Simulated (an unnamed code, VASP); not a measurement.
# TcO2: VASP beside the unnamed code, part 2 of 2

One calculation is typed for both programs; each brings its own data sets. How far apart do they land? Of the first pair: The structure shown is the start of the unnamed-code relaxation below; VASP solves that cell, so the two are compared at the walk's first step.

VASP 6.6.1 and the unnamed code.

So far: The structure; the unnamed code: relaxation, PBEsol; VASP: single point, PBEsol, start cell, pair 1.

### 3. VASP: single point, PBEsol, start cell, pair 1 (continued)

Level of this step: PBEsol; plane waves and PAW (Tc_pv, O) (VASP).

Numbers of over 12 decimals in the logs are rounded to 6 here.

OUTCAR, selected parts (step 3):

```text
ion  position               nearest neighbor table
   1  0.000  0.000  0.321-   3 2.12   2 2.12   2 2.12   3 2.12   3 2.12   2 2.12
   2  0.333  0.667  0.365-   1 2.12   1 2.12   1 2.12
   3  0.667  0.333  0.278-   1 2.12   1 2.12   1 2.12

  LATTYP: Found a hexagonal cell.
 ALAT       =     2.9680000000
 C/A-ratio  =     9.7011081536

 Subroutine GETGRP returns: Found 12 space group operations
 (whereof  6 operations were pure point group operations)

The static configuration has the point symmetry C_3v.
 The point group associated with its full space group is D_3d.

 Found     12 irreducible k-points:

   k-points           NKPTS =     12   k-points in BZ     NKDIM =     12   number of bands    NBANDS=     18

   dimension x,y,z NGX =    24 NGY =   24 NGZ =  216
   dimension x,y,z NGXF=    48 NGYF=   48 NGZF=  432

   ENCUT  =  520.0 eV  38.22 Ry    6.18 a.u.   5.52  5.52 53.54*2*pi/ulx,y,z

   NELECT =      25.0000    total number of electrons

 k-points in reciprocal lattice and weights: Automatic mesh
   0.00000000  0.00000000  0.00000000       0.012
   0.11111111 -0.00000000  0.00000000       0.074
   0.22222222 -0.00000000  0.00000000       0.074
   0.33333333 -0.00000000  0.00000000       0.074
   0.44444444 -0.00000000  0.00000000       0.074
   0.11111111  0.11111111  0.00000000       0.074
   0.22222222  0.11111111  0.00000000       0.148
   0.33333333  0.11111111  0.00000000       0.148
   0.44444444  0.11111111  0.00000000       0.074
   0.22222222  0.22222222  0.00000000       0.074
   0.33333333  0.22222222  0.00000000       0.148
   0.33333333  0.33333333  0.00000000       0.025

 dipolmoment           0.000000      0.000000     -0.000002 electrons x Angstroem

 average (electrostatic) potential at core
       1 -86.2463       2 -80.8254       3 -80.8254

 E-fermi :  -5.0017

 k-point     1 :       0.0000    0.0000    0.0000
  band No.  band energies     occupation
    ...
     10      -7.2824      2.00000
     11      -7.2824      2.00000
     12      -6.2979      2.00000
     13      -6.2979      2.00000
     14      -5.0746      1.94894
     15      -2.3395      0.00000
     16      -2.3395      0.00000
     17      -0.4593      0.00000
     18       1.6995      0.00000

 k-point     2 :       0.1111   -0.0000    0.0000
  band No.  band energies     occupation
    ...
     10      -7.7446      2.00000
     11      -7.7125      2.00000
     12      -6.1243      2.00000
     13      -5.8461      2.00000
     14      -4.9912      0.74382
     15      -2.5912      0.00000
     16      -2.3156      0.00000
     17       0.0715      0.00000
     18       2.0272      0.00000

 k-point     3 :       0.2222   -0.0000    0.0000
  band No.  band energies     occupation
    ...
      9      -9.4648      2.00000
     10      -8.1600      2.00000
     11      -7.5667      2.00000
     12      -6.2189      2.00000
     13      -5.2694      2.00000
     14      -4.7482      0.00001
     15      -2.8034      0.00000
     16      -2.2106      0.00000
     17       1.2757      0.00000
     18       2.8761      0.00000

  Total       -7.7065547     -7.7065523     -5.9329873      0.0000000      0.0000000      0.0000000
  in kB      -56.2117680    -56.2117506    -43.2753314      0.0000000      0.0000000      0.0000000
  external PRESSURE =     -51.8996167 kB  Pullay stress =       0.0000000 kB

  energy-cutoff  :      520.00
  volume of cell :      219.66
      direct lattice vectors                 reciprocal lattice vectors
     2.968000000  0.000000000  0.000000000     0.336927224  0.194525053  0.000000000
    -1.484000000  2.570363000  0.000000000     0.000000000  0.389050107  0.000000000
     0.000000000  0.000000000 28.792889000     0.000000000  0.000000000  0.034730798

 POSITION                                       TOTAL-FORCE (eV/Angst)
 -----------------------------------------------------------------------------------
      0.00000      0.00000      9.24822        -0.000000      0.000000     -0.000000
      0.00000      1.71358     10.49644        -0.000000      0.000000     -2.350340
      1.48400      0.85679      8.00000         0.000000      0.000000      2.350340
 -----------------------------------------------------------------------------------
    total drift:                               -0.000000     -0.001151      0.000049

  FREE ENERGIE OF THE ION-ELECTRON SYSTEM (eV)
  ---------------------------------------------------
  free  energy   TOTEN  =       -24.6994690809 eV

  energy  without entropy=      -24.6966399070  energy(sigma->0) =      -24.69805449

 vacuum level on the upper side and lower side of the slab         2.063         2.063

 total charge
# of ion       s       p       d       tot
------------------------------------------
    1        0.347   6.470   4.784  11.601
    2        1.584   3.277   0.000   4.861
    3        1.584   3.277   0.000   4.861
--------------------------------------------------
tot          3.514  13.025   4.784  21.323

[... 3 further parts left out ...]
```

This run has no spin polarisation. Its electron count is odd, so without a moment it is a metal by construction.

### 4. Side by side

Known differences besides the potentials themselves: the unnamed code cuts the interaction across the vacuum, VASP repeats the sheet with a dipole correction (LDIPOL); the data sets hold 27 valence electrons in the unnamed code (on its default PAW (the set named soft_2) files) and 25 in VASP; the cutoff is 500 eV in the unnamed code and 520 eV in VASP; the unnamed code makes its cores anew for this functional, VASP keeps those of its PBE data sets. Total energies have different zeros and are not compared.

Forces (eV/Å; atoms numbered as in POSCAR):

```tsv
atom	unnamed code x, y, z	VASP x, y, z
Tc1	0.000, 0.000, 0.000	0.000, 0.000, 0.000
O2	0.000, 0.000, -2.333	0.000, 0.000, -2.350
O3	0.000, 0.000, 2.333	0.000, 0.000, 2.350
```

The forces differ by 8.2 meV/Å r.m.s., which is 0.7 % of the r.m.s. force of 1.108 eV/Å (both taken over all components). Where the cell holds vacuum, a pressure given here is an average over it and none of the material.

### 5. The unnamed code: relaxation, PBEsol

This run makes the geometry at which the two programs are then compared.

The structure compared here is the end of the unnamed-code relaxation.

This is the run of step 2 again, met here at its other cell.

### 6. VASP: single point, PBEsol, relaxed cell, pair 2

The same cell, functional, mesh and smearing now go to VASP, with its own data sets.

Input file INCAR:

```
SYSTEM = TcO2
PREC = Accurate
ENCUT = 520
EDIFF = 1E-06
NELM = 120
ISMEAR = -1
SIGMA = 0.02
LREAL = .FALSE.
ALGO = Normal
GGA = PS
NBANDS = 18
LASPH = .TRUE.
LORBIT = 11
LWAVE = .FALSE.
LCHARG = .FALSE.
ISIF = 2
LDIPOL = .TRUE.
IDIPOL = 3
DIPOL = 0.5 0.5 0.321
LVHAR = .TRUE.
GGA_COMPAT = .FALSE.
NELMDL = -8
```

Input file POSCAR:

```
TcO2
1.0
    2.7583836354      0.0000000000      0.0000000000
   -1.3791918177      2.3888303016      0.0000000000
    0.0000000000      0.0000000000     28.7928888076
Tc O
1 2
Direct
    0.0000000000      0.0000000000      0.3211981356
    0.3333333333      0.6666666667      0.3641820676
    0.6666666667      0.3333333333      0.2782142035
```

Input file KPOINTS:

```
Automatic mesh
0
Gamma
9 9 1
0 0 0
```

The projector-augmented-wave data sets are Tc_pv and O (PBE family, release 64).

Command:

```console
$ mpirun -np 1 vasp_std
```

The program printed:

```text
[banner, memory and clock lines left out]
running    1 mpi-ranks, on    1 nodes
[...]
[... a notice as in an earlier step ...]

 LDA part: xc-table for (Slater+PW92), standard interpolation
 POSCAR, INCAR and KPOINTS ok, starting setup
[...]
entering main loop
       N       E                     dE             d eps       ncg     rms          rms(c)
DAV:   1     0.234488745830E+03    0.23449E+03   -0.12133E+04   560   0.106E+03
DAV:   2    -0.143990552414E+02   -0.24889E+03   -0.24494E+03   600   0.279E+02
DAV:   3    -0.301718558051E+02   -0.15773E+02   -0.15673E+02   568   0.853E+01
DAV:   4    -0.303435923716E+02   -0.17174E+00   -0.17063E+00   548   0.943E+00
[...]
DAV:  23    -0.253238301045E+02   -0.14520E-05   -0.87661E-08   306   0.194E-03    0.879E-04
DAV:  24    -0.253238311690E+02   -0.10645E-05   -0.50178E-08   286   0.167E-03    0.152E-04
DAV:  25    -0.253238316323E+02   -0.46326E-06   -0.14159E-08   274   0.565E-04
   1 F= -.25323832E+02 E0= -.25322972E+02  d E =-.171929E-02
```

From OUTCAR (step 6):

```text
  Total       -0.0760740     -0.0760740     -0.1285622     -0.0000000      0.0000000     -0.0000000
  in kB       -0.6424242     -0.6424242     -1.0856721     -0.0000000      0.0000000     -0.0000000
  external PRESSURE =      -0.7901735 kB  Pullay stress =       0.0000000 kB

 POSITION                                       TOTAL-FORCE (eV/Angst)
 -----------------------------------------------------------------------------------
      0.00000      0.00000      9.24822        -0.000000     -0.000000      0.000000
     -0.00000      1.59255     10.48585         0.000000     -0.000000     -0.023305
      1.37919      0.79628      8.01059         0.000000      0.000000      0.023305
 -----------------------------------------------------------------------------------
    total drift:                                0.000000      0.000000      0.000240

  FREE ENERGIE OF THE ION-ELECTRON SYSTEM (eV)
  ---------------------------------------------------
  free  energy   TOTEN  =       -25.3238316323 eV

  energy  without entropy=      -25.3221123405  energy(sigma->0) =      -25.32297199

[... 1 part as in an earlier step ...]

[... 2 further parts left out ...]
[key lines of the parts left out:]
E-fermi :  -4.7935
```

### 7. Differences

What differs besides the data sets and the points named for the pairs above, as far as they apply: the data sets hold 27 valence electrons in the unnamed code (on its default PAW (the set named soft_2) files) and 25 in VASP. Total energies have different zeros and are not compared.

The largest component of a force difference here is 23 meV/Å. Where the cell holds vacuum, a pressure given here is an average over it and none of the material.

### 8. Summary of results

```json
{"r.m.s. force difference (single point, PBEsol, start cell, pair 1)": "0.74 % of the r.m.s. force", "r.m.s. force difference (single point, PBEsol, relaxed cell, pair 2)": "11 meV/Å"}
```

What this shows: The r.m.s. force difference is 11 meV/Å (single point, PBEsol, relaxed cell, pair 2), within the 12 meV/Å picked in this series as the mark of a large difference. The data sets hold unlike numbers of valence electrons (27 in the unnamed code and 25 in VASP), so part of the differences may come from the potentials. How closely two codes agree says nothing of how well the functional describes the real material.

[Lines on the potential files, build, host, timing and source positions are cut from VASP's logs without a mark.]

[Logs are printed without paths, hosts, clocks, repeated set-up lines and the standing remarks that a program may print on its own settings, such as how far it seeks lower states.]

[Hosts, paths, dates, database ids (printed as entryN), source tags and the programs' standing remarks are cut or masked in the printed files.]

[VASP runs that did not converge can be left out without a line of their own.]
